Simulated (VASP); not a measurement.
Computed with PBE GGA, VASP's PBE PAW potentials (set 64) (plane waves; VASP 6.6.1).

Input for VASP

**INCAR**
```
ALGO = Fast
EDIFF = 1E-5
EDIFFG = -0.03
ENCUT = 400
GGA = PE
IBRION = 2
ISIF = 2
ISMEAR = 0
ISPIN = 2
ISYM = 0
LASPH = .TRUE.
LCHARG = .FALSE.
LMAXMIX = 4
LORBIT = 10
LREAL = Auto
LWAVE = .TRUE.
MAGMOM = 64*0.0156
NELECT = 257.0
NELM = 100
NELMIN = 4
NSW = 60
NUPDOWN = 1
PREC = Normal
SIGMA = 0.05
SYSTEM = Ga31As33
```

### KPOINTS
```
Automatic mesh
0
Gamma
1 1 1
0 0 0
```

POSCAR:
```
Ga31As33
1
   11.5222104216     0.0000000000     0.0000000000
    0.0000000000    11.5222104216    -0.0000000000
   -0.0000000000    -0.0000000000    11.5222104216
Ga As
31 33
Direct
  0.5000000000   0.0000000000   0.0000000000
  0.7500000000   0.2500000000   0.0000000000
  0.7500000000   0.0000000000   0.2500000000
  0.0000000000   0.0000000000   0.0000000000
  0.2500000000   0.2500000000   0.0000000000
  0.5000000000   0.5000000000   0.0000000000
  0.7500000000   0.7500000000   0.0000000000
  0.2500000000   0.0000000000   0.2500000000
  0.5000000000   0.2500000000   0.2500000000
  0.7500000000   0.5000000000   0.2500000000
  0.5000000000   0.0000000000   0.5000000000
  0.7500000000   0.2500000000   0.5000000000
  0.7500000000   0.0000000000   0.7500000000
  0.0000000000   0.5000000000   0.0000000000
  0.2500000000   0.7500000000   0.0000000000
  0.0000000000   0.2500000000   0.2500000000
  0.2500000000   0.5000000000   0.2500000000
  0.5000000000   0.7500000000   0.2500000000
  0.0000000000   0.0000000000   0.5000000000
  0.2500000000   0.2500000000   0.5000000000
  0.7500000000   0.7500000000   0.5000000000
  0.2500000000   0.0000000000   0.7500000000
  0.5000000000   0.2500000000   0.7500000000
  0.7500000000   0.5000000000   0.7500000000
  0.0000000000   0.7500000000   0.2500000000
  0.0000000000   0.5000000000   0.5000000000
  0.2500000000   0.7500000000   0.5000000000
  0.0000000000   0.2500000000   0.7500000000
  0.2500000000   0.5000000000   0.7500000000
  0.5000000000   0.7500000000   0.7500000000
  0.0000000000   0.7500000000   0.7500000000
  0.6250000000   0.1250000000   0.1250000000
  0.8750000000   0.3750000000   0.1250000000
  0.8750000000   0.1250000000   0.3750000000
  0.1250000000   0.1250000000   0.1250000000
  0.3750000000   0.3750000000   0.1250000000
  0.6250000000   0.6250000000   0.1250000000
  0.8750000000   0.8750000000   0.1250000000
  0.3750000000   0.1250000000   0.3750000000
  0.6254130000   0.3791350000   0.3785160000
  0.8750000000   0.6250000000   0.3750000000
  0.6250000000   0.1250000000   0.6250000000
  0.8750000000   0.3750000000   0.6250000000
  0.8750000000   0.1250000000   0.8750000000
  0.1250000000   0.6250000000   0.1250000000
  0.3750000000   0.8750000000   0.1250000000
  0.1250000000   0.3750000000   0.3750000000
  0.3759360000   0.6266890000   0.3753570000
  0.6250000000   0.8750000000   0.3750000000
  0.1250000000   0.1250000000   0.6250000000
  0.3760740000   0.3791450000   0.6264650000
  0.4995300000   0.4975620000   0.5034130000
  0.6228940000   0.6213760000   0.6265390000
  0.8750000000   0.8750000000   0.6250000000
  0.3750000000   0.1250000000   0.8750000000
  0.6250000000   0.3750000000   0.8750000000
  0.8750000000   0.6250000000   0.8750000000
  0.1250000000   0.8750000000   0.3750000000
  0.1250000000   0.6250000000   0.6250000000
  0.3750000000   0.8750000000   0.6250000000
  0.1250000000   0.3750000000   0.8750000000
  0.3750000000   0.6250000000   0.8750000000
  0.6250000000   0.8750000000   0.8750000000
  0.1250000000   0.8750000000   0.8750000000
```

POTCAR, in this order: Ga As (PBE.64 set). Program: vasp_gam.

What VASP printed:

File OUTCAR:
```
 ion  position               nearest neighbor table
   1  0.500  0.000  0.000-  32 2.49  46 2.49  55 2.49  63 2.49
   2  0.750  0.250  0.000-  32 2.49  33 2.49  44 2.49  56 2.49
   3  0.750  0.000  0.250-  32 2.49  34 2.49  38 2.49  49 2.49
   4  0.000  0.000  0.000-  35 2.49  38 2.49  44 2.49  64 2.49
   5  0.250  0.250  0.000-  35 2.49  36 2.49  55 2.49  61 2.49
   6  0.500  0.500  0.000-  36 2.49  37 2.49  56 2.49  62 2.49
   7  0.750  0.750  0.000-  37 2.49  38 2.49  57 2.49  63 2.49
   8  0.250  0.000  0.250-  35 2.49  39 2.49  46 2.49  58 2.49
   9  0.500  0.250  0.250-  32 2.49  36 2.49  39 2.49  40 2.55
  10  0.750  0.500  0.250-  40 2.49  37 2.49  33 2.49  41 2.49
  11  0.500  0.000  0.500-  39 2.49  42 2.49  49 2.49  60 2.49
  12  0.750  0.250  0.500-  34 2.49  42 2.49  43 2.49  40 2.50
  13  0.750  0.000  0.750-  42 2.49  44 2.49  54 2.49  63 2.49
  14  0.000  0.500  0.000-  33 2.49  45 2.49  57 2.49  61 2.49
  15  0.250  0.750  0.000-  45 2.49  46 2.49  62 2.49  64 2.49
  16  0.000  0.250  0.250-  33 2.49  34 2.49  35 2.49  47 2.49
  17  0.250  0.500  0.250-  36 2.49  45 2.49  47 2.49  48 2.51
  18  0.500  0.750  0.250-  48 2.48  46 2.49  37 2.49  49 2.49
  19  0.000  0.000  0.500-  34 2.49  50 2.49  54 2.49  58 2.49
  20  0.250  0.250  0.500-  39 2.49  47 2.49  50 2.49  51 2.54
  21  0.750  0.750  0.500-  41 2.49  49 2.49  54 2.49  53 2.54
  22  0.250  0.000  0.750-  50 2.49  55 2.49  60 2.49  64 2.49
  23  0.500  0.250  0.750-  42 2.49  55 2.49  56 2.49  51 2.51
  24  0.750  0.500  0.750-  53 2.47  43 2.49  56 2.49  57 2.49
...
```

### OSZICAR
```
       N       E                     dE             d eps       ncg     rms          rms(c)
DAV:   1     0.155623891483E+04    0.15562E+04   -0.92884E+04   644   0.112E+03
DAV:   2    -0.666911815693E+02   -0.16229E+04   -0.15400E+04   830   0.203E+02
DAV:   3    -0.261437365969E+03   -0.19475E+03   -0.19018E+03   768   0.729E+01
DAV:   4    -0.267716482479E+03   -0.62791E+01   -0.62350E+01   744   0.137E+01
DAV:   5    -0.267867418477E+03   -0.15094E+00   -0.15048E+00   832   0.204E+00    0.208E+01
RMM:   6    -0.262957781508E+03    0.49096E+01   -0.78443E+00   644   0.379E+00    0.123E+01
RMM:   7    -0.262214668849E+03    0.74311E+00   -0.85752E+00   644   0.396E+00    0.406E+00
RMM:   8    -0.262241304060E+03   -0.26635E-01   -0.71357E-01   651   0.168E+00    0.214E+00
RMM:   9    -0.262197932021E+03    0.43372E-01   -0.17175E-01   644   0.770E-01    0.444E-01
RMM:  10    -0.262208374831E+03   -0.10443E-01   -0.54991E-02   651   0.395E-01    0.233E-01
RMM:  11    -0.262210464483E+03   -0.20897E-02   -0.64937E-03   657   0.160E-01    0.155E-01
RMM:  12    -0.262212183475E+03   -0.17190E-02   -0.27573E-03   657   0.105E-01    0.581E-02
RMM:  13    -0.262212590949E+03   -0.40747E-03   -0.77798E-04   668   0.549E-02    0.256E-02
RMM:  14    -0.262212606001E+03   -0.15052E-04   -0.20167E-04   657   0.214E-02    0.112E-02
RMM:  15    -0.262212617688E+03   -0.11687E-04   -0.41731E-05   493   0.115E-02    0.641E-03
RMM:  16    -0.262212620775E+03   -0.30872E-05   -0.10823E-05   388   0.593E-03
   1 F= -.26221262E+03 E0= -.26219359E+03  d E =-.262213E+03  mag=     1.0000
       N       E                     dE             d eps       ncg     rms          rms(c)
DAV:   1    -0.262330238920E+03   -0.11762E+00   -0.38978E+00   712   0.333E+00    0.632E-01
RMM:   2    -0.262354668114E+03   -0.24429E-01   -0.30476E-01   644   0.837E-01    0.226E-01
RMM:   3    -0.262359508129E+03   -0.48400E-02   -0.49973E-02   683   0.342E-01    0.208E-01
RMM:   4    -0.262359683060E+03   -0.17493E-03   -0.58885E-03   668   0.128E-01    0.126E-01
RMM:   5    -0.262359677358E+03    0.57018E-05   -0.17273E-03   644   0.679E-02    0.209E-02
RMM:   6    -0.262359694836E+03   -0.17478E-04   -0.41560E-04   670   0.308E-02    0.155E-02
RMM:   7    -0.262359700348E+03   -0.55116E-05   -0.94396E-05   534   0.143E-02
   2 F= -.26235970E+03 E0= -.26234055E+03  d E =-.147080E+00  mag=     1.0000
       N       E                     dE             d eps       ncg     rms          rms(c)
DAV:   1    -0.262377904988E+03   -0.18210E-01   -0.25975E+00   680   0.271E+00    0.511E-01
RMM:   2    -0.262393615687E+03   -0.15711E-01   -0.19972E-01   644   0.678E-01    0.180E-01
RMM:   3    -0.262396892006E+03   -0.32763E-02   -0.33199E-02   690   0.278E-01    0.157E-01
RMM:   4    -0.262396978406E+03   -0.86401E-04   -0.38824E-03   660   0.103E-01    0.886E-02
RMM:   5    -0.262396992819E+03   -0.14412E-04   -0.10383E-03   646   0.523E-02    0.168E-02
RMM:   6    -0.262396999285E+03   -0.64664E-05   -0.24784E-04   649   0.238E-02    0.130E-02
RMM:   7    -0.262397003784E+03   -0.44991E-05   -0.50017E-05   458   0.107E-02
   3 F= -.26239700E+03 E0= -.26237778E+03  d E =-.184383E+00  mag=     1.0000
       N       E                     dE             d eps       ncg     rms          rms(c)
DAV:   1    -0.262417309951E+03   -0.20311E-01   -0.87046E-01   680   0.165E+00    0.284E-01
RMM:   2    -0.262422451370E+03   -0.51414E-02   -0.62547E-02   644   0.410E-01    0.104E-01
RMM:   3    -0.262423535252E+03   -0.10839E-02   -0.10514E-02   680   0.170E-01    0.781E-02
RMM:   4    -0.262423521982E+03    0.13271E-04   -0.11929E-03   645   0.648E-02    0.331E-02
RMM:   5    -0.262423544439E+03   -0.22458E-04   -0.33374E-04   659   0.323E-02    0.130E-02
RMM:   6    -0.262423549478E+03   -0.50391E-05   -0.95317E-05   535   0.149E-02
   4 F= -.26242355E+03 E0= -.26240428E+03  d E =-.265457E-01  mag=     1.0000
       N       E                     dE             d eps       ncg     rms          rms(c)
DAV:   1    -0.262427471329E+03   -0.39269E-02   -0.54841E-01   680   0.131E+00    0.225E-01
RMM:   2    -0.262430711949E+03   -0.32406E-02   -0.39293E-02   644   0.326E-01    0.827E-02
RMM:   3    -0.262431389129E+03   -0.67718E-03   -0.64987E-03   677   0.135E-01    0.596E-02
RMM:   4    -0.262431395416E+03   -0.62871E-05   -0.86871E-04   646   0.533E-02    0.255E-02
RMM:   5    -0.262431411251E+03   -0.15835E-04   -0.20420E-04   655   0.251E-02    0.116E-02
RMM:   6    -0.262431413777E+03   -0.25255E-05   -0.52355E-05   481   0.113E-02
   5 F= -.26243141E+03 E0= -.26241214E+03  d E =-.344100E-01  mag=     1.0000
       N       E                     dE             d eps       ncg     rms          rms(c)
DAV:   1    -0.262431492423E+03   -0.81172E-04   -0.16675E-02   744   0.228E-01    0.401E-02
RMM:   2    -0.262431594962E+03   -0.10254E-03   -0.12052E-03   644   0.572E-02    0.150E-02
RMM:   3    -0.262431616521E+03   -0.21559E-04   -0.20251E-04   600   0.238E-02    0.104E-02
RMM:   4    -0.262431616932E+03   -0.41058E-06   -0.26348E-05   424   0.934E-03
   6 F= -.26243162E+03 E0= -.26241234E+03  d E =-.346131E-01  mag=     1.0000
       N       E                     dE             d eps       ncg     rms          rms(c)
DAV:   1    -0.262435998172E+03   -0.43817E-02   -0.15654E-01   680   0.745E-01    0.144E-01
RMM:   2    -0.262436780962E+03   -0.78279E-03   -0.11023E-02   644   0.190E-01    0.553E-02
RMM:   3    -0.262436948832E+03   -0.16787E-03   -0.19173E-03   686   0.779E-02    0.345E-02
RMM:   4    -0.262436945298E+03    0.35348E-05   -0.22926E-04   645   0.294E-02    0.135E-02
RMM:   5    -0.262436950877E+03   -0.55800E-05   -0.64504E-05   555   0.146E-02
   7 F= -.26243695E+03 E0= -.26241767E+03  d E =-.533395E-02  mag=     1.0000
       N       E                     dE             d eps       ncg     rms          rms(c)
DAV:   1    -0.262437310646E+03   -0.36535E-03   -0.21274E-02   744   0.275E-01    0.540E-02
RMM:   2    -0.262437428752E+03   -0.11811E-03   -0.15878E-03   644   0.721E-02    0.214E-02
RMM:   3    -0.262437454785E+03   -0.26033E-04   -0.28064E-04   686   0.298E-02    0.137E-02
RMM:   4    -0.262437454580E+03    0.20545E-06   -0.33975E-05   437   0.113E-02
   8 F= -.26243745E+03 E0= -.26241818E+03  d E =-.583765E-02  mag=     1.0000
       N       E                     dE             d eps       ncg     rms          rms(c)
DAV:   1    -0.262437470059E+03   -0.15274E-04   -0.10935E-03   759   0.626E-02    0.129E-02
RMM:   2    -0.262437475502E+03   -0.54426E-05   -0.84188E-05   620   0.165E-02    0.555E-03
RMM:   3    -0.262437477005E+03   -0.15036E-05   -0.15331E-05   369   0.708E-03    0.338E-03
RMM:   4    -0.262437477174E+03   -0.16904E-06   -0.23551E-06   252   0.278E-03
   9 F= -.26243748E+03 E0= -.26241820E+03  d E =-.586024E-02  mag=     1.0000
       N       E                     dE             d eps       ncg     rms          rms(c)
DAV:   1    -0.262438188994E+03   -0.71199E-03   -0.42090E-02   688   0.383E-01    0.693E-02
RMM:   2    -0.262438412319E+03   -0.22333E-03   -0.27406E-03   644   0.942E-02    0.220E-02
RMM:   3    -0.262438457120E+03   -0.44801E-04   -0.46119E-04   683   0.387E-02    0.149E-02
RMM:   4    -0.262438457798E+03   -0.67775E-06   -0.60788E-05   503   0.149E-02
  10 F= -.26243846E+03 E0= -.26241918E+03  d E =-.980624E-03  mag=     1.0000
```

**OUTCAR**
```
------------------------ aborting loop because EDIFF is reached ----------------------------------------
  FORCE on cell =-STRESS in cart. coord.  units (eV):
  Direction    XX          YY          ZZ          XY          YZ          ZX
  --------------------------------------------------------------------------------------
  Total        3.0812175      3.0795083      3.1094725      0.0764717      0.0386736      0.0605756
  in kB        3.2271974      3.2254072      3.2567910      0.0800947      0.0405058      0.0634455
  external PRESSURE =       3.2364652 kB  Pullay stress =       0.0000000 kB
  volume of cell :     1529.70
      direct lattice vectors                 reciprocal lattice vectors
    11.522210422  0.000000000  0.000000000     0.086788903  0.000000000  0.000000000
     0.000000000 11.522210422  0.000000000     0.000000000  0.086788903  0.000000000
     0.000000000  0.000000000 11.522210422     0.000000000  0.000000000  0.086788903
  FREE ENERGIE OF THE ION-ELECTRON SYSTEM (eV)
  ---------------------------------------------------
  free  energy   TOTEN  =      -262.4384577980 eV

  energy  without entropy=     -262.3999072162  energy(sigma->0) =     -262.41918251

 total charge

# of ion       s       p       d       tot
------------------------------------------
    1        1.104   1.108   0.121   2.333
    2        1.067   1.132   0.124   2.323
    3        1.067   1.132   0.124   2.323
    4        1.060   1.133   0.124   2.317
    5        1.067   1.132   0.124   2.323
    6        1.060   1.131   0.124   2.315
    7        1.067   1.132   0.124   2.323
    8        1.067   1.132   0.124   2.323
    9        1.071   1.132   0.125   2.328
   10        1.071   1.133   0.125   2.329
   11        1.060   1.132   0.124   2.315
   12        1.071   1.133   0.125   2.329
   13        1.067   1.132   0.124   2.323
   14        1.104   1.108   0.121   2.333
   15        1.067   1.132   0.124   2.323
   16        1.067   1.132   0.124   2.323
   17        1.071   1.132   0.125   2.328
   18        1.071   1.133   0.125   2.329
   19        1.104   1.108   0.121   2.333
   20        1.071   1.132   0.125   2.328
   21        1.071   1.131   0.125   2.327
   22        1.067   1.132   0.124   2.323
   23        1.071   1.132   0.125   2.329
   24        1.071   1.132   0.125   2.329
   25        1.067   1.132   0.124   2.323
   26        1.060   1.131   0.124   2.315
   27        1.071   1.133   0.125   2.329
   28        1.067   1.132   0.124   2.323
   29        1.071   1.133   0.125   2.329
   30        1.071   1.132   0.125   2.328
   31        1.067   1.132   0.124   2.323
   32        1.215   1.575   0.024   2.815
   33        1.215   1.575   0.024   2.815
   34        1.216   1.575   0.024   2.815
   35        1.205   1.580   0.024   2.808
   36        1.201   1.584   0.024   2.809
   37        1.201   1.584   0.024   2.808
   38        1.205   1.580   0.024   2.808
   39        1.201   1.584   0.024   2.808
   40        1.236   1.517   0.027   2.779
   41        1.201   1.584   0.024   2.809
   42        1.201   1.583   0.024   2.808
   43        1.201   1.584   0.024   2.808
   44        1.205   1.580   0.024   2.808
   45        1.215   1.575   0.024   2.815
   46        1.216   1.575   0.024   2.815
   47        1.201   1.584   0.024   2.808
   48        1.236   1.517   0.027   2.779
   49        1.201   1.584   0.024   2.808
   50        1.215   1.575   0.024   2.815
   51        1.236   1.516   0.027   2.779
   52        1.330   1.309   0.041   2.681
   53        1.236   1.517   0.027   2.779
   54        1.215   1.576   0.024   2.815
   55        1.216   1.575   0.024   2.815
   56        1.201   1.583   0.024   2.808
   57        1.216   1.575   0.024   2.815
   58        1.216   1.575   0.024   2.815
   59        1.201   1.584   0.024   2.808
   60        1.201   1.583   0.024   2.808
   61        1.216   1.575   0.024   2.815
   62        1.201   1.584   0.024   2.808
   63        1.215   1.575   0.024   2.815
   64        1.205   1.580   0.024   2.808
--------------------------------------------------
tot         73.299  86.626   4.668 164.592

 magnetization (x)

# of ion       s       p       d       tot
------------------------------------------
    1       -0.001   0.004   0.002   0.005
    2       -0.001   0.003   0.002   0.005
    3       -0.001   0.003   0.002   0.005
    4       -0.001   0.003   0.002   0.005
    5       -0.001   0.003   0.002   0.005
    6       -0.001   0.003   0.003   0.005
    7       -0.001   0.003   0.002   0.005
    8       -0.001   0.003   0.002   0.005
    9       -0.001   0.003   0.002   0.004
   10       -0.001   0.003   0.002   0.004
   11       -0.001   0.003   0.003   0.005
   12       -0.001   0.003   0.002   0.004
   13       -0.001   0.003   0.002   0.005
   14       -0.001   0.004   0.002   0.005
   15       -0.001   0.003   0.002   0.005
   16       -0.001   0.003   0.002   0.005
   17       -0.001   0.003   0.002   0.004
...
```
(Selected blocks of OUTCAR.)

### CONTCAR
```
Ga31As33
   1.00000000000000
    11.5222104216000005    0.0000000000000000    0.0000000000000000
     0.0000000000000000   11.5222104216000005    0.0000000000000000
     0.0000000000000000    0.0000000000000000   11.5222104216000005
  Ga              As
    31    33
Direct
     0.5000004263554421    0.0001365162576382    0.0002049685352360
     0.7505822825394564    0.2493032844718006    0.0013166425417351
     0.7506014784567472    0.0010738327968994    0.2495375978913625
     0.9999970332321777    0.0000193234095534    0.0000173100210523
     0.2495776664163271    0.2494860648643739    0.9991416596911540
     0.4999578609016837    0.4999268713548727    0.0002224541025346
     0.7505850172563118    0.7506186926439887    0.9989458883631330
     0.2495520501302251    0.9991825617329506    0.2495669501144416
     0.4987045106915334    0.2485523674106405    0.2485963005378383
     0.7519269801807670    0.5018610296129558    0.2483082604413398
     0.4999735678798059    0.0000955518398968    0.4999805249057438
     0.7518539811132334    0.2482877179464941    0.5017227826004249
     0.7506002440668934    0.9989557185024077    0.7505893734967398
     0.9999394198753874    0.5000129284742167    0.0002530167709982
     0.2493492080130758    0.7507006689327325    0.0012866898450075
     0.9990141680800076    0.2495148689169575    0.2495238128159293
     0.2483138100566231    0.4985690255810471    0.2482875551463229
     0.5017231837274176    0.7519422597619205    0.2482565370942577
     0.9998864799752868    0.9999955363375136    0.5000787795012512
     0.2482007759830915    0.2482688358658628    0.4987200528638050
     0.7516762571739979    0.7516429386374558    0.4987209514805693
     0.2494126719461639    0.0011097563469049    0.7506342097704672
     0.5015727495996545    0.2481087561080820    0.7520469886596796
     0.7519750721828464    0.4982332877349213    0.7521516648013318
     0.0010718598389954    0.7506737590197686    0.2495287026769553
     0.0000815502346398    0.4999812474591614    0.4999696841091573
     0.2481940823096369    0.7519315191145416    0.5016311802132424
     0.0011536248393337    0.2493727595430513    0.7506168984953543
     0.2477358491296977    0.5019655808559430    0.7523974957836139
     0.4983462487734064    0.7519426792806850    0.7520911177348633
     0.9988588767816348    0.7507220809040253    0.7505675521457018
     0.6250468962242172    0.1251902518760158    0.1253993847997040
     0.8748044694762687    0.3749101356746933    0.1253313803928503
     0.8748495886895263    0.1252178829980610    0.3749243269980411
     0.1249943465746959    0.1250203960703149    0.1250233832700894
     0.3748300194794408    0.3747486826578312    0.1246460463669220
     0.6252622924411408    0.6252910180588256    0.1244502389613004
     0.8750008508952855    0.8750347741914976    0.1250074673185765
     0.3748362915284354    0.1246635903828501    0.3748546807717745
     0.6286466439082450    0.3720550006550865    0.3720250564281674
     0.8756139565267096    0.6253854422559012    0.3748780053972747
     0.6252291319258685    0.1244426782146036    0.6252512168126005
     0.8757113964960125    0.3747207009413188    0.6253433837108185
     0.8750170098294430    0.1249741620249190    0.8750498190431406
     0.1250772609491040    0.6251114491640116    0.1252447847823518
     0.3748958801049350    0.8749808944102337    0.1252722672677421
     0.1245486185480496    0.3747756631257231    0.3747899659057451
     0.3715759406738173    0.6287199646753566    0.3715823054896797
     0.6253185769390802    0.8755492258927523    0.3748935696423815
     0.1250978367199932    0.1250398010291396    0.6251419579975287
     0.3711113427399408    0.3714842600875281    0.6292304778875080
     0.4997009757120274    0.5001087513312840    0.5006060110344801
     0.6283483978869598    0.6282527021340594    0.6290776868977427
     0.8747408785071467    0.8748605234855433    0.6251233006702911
     0.3748424737801919    0.1250970407456414    0.8749923896066802
     0.6253039465724316    0.3746271085283840    0.8758166653566957
     0.8749426437149863    0.6251547051206454    0.8749589254670194
     0.1251584492770747    0.8750158450899106    0.3749206420565783
     0.1243541078272522    0.6253609122605612    0.6252541913349851
     0.3747523502825008    0.8756449843736136    0.6252943787267666
     0.1250620435791545    0.3748456579001951    0.8751125138488418
     0.3746636797384832    0.6253799266602181    0.8758634216289388
     0.6251259947009651    0.8750054484750434    0.8749788119879499
     0.1249637200091256    0.8750493977889723    0.8750377389875956
```

The cell is charged, with a uniform compensating background. The supercell is sampled at Γ alone, which is coarse: total energies, pressure and levels can be off, energies of defects by several tenths of an eV.

The cell is a supercell with a defect, built from GaAs (zinc blende): As_Ga, charge +1. The run didn't end on the localised state expected of this charge, with one electron in the antisite's deep level: the antisite (ion 52) carries only 0.002 μB, and the spin is spread over the p shells of all the other As atoms (0.012 to 0.018 μB each), as for a delocalised hole in the valence band. Its energy and relaxed structure belong to that state.
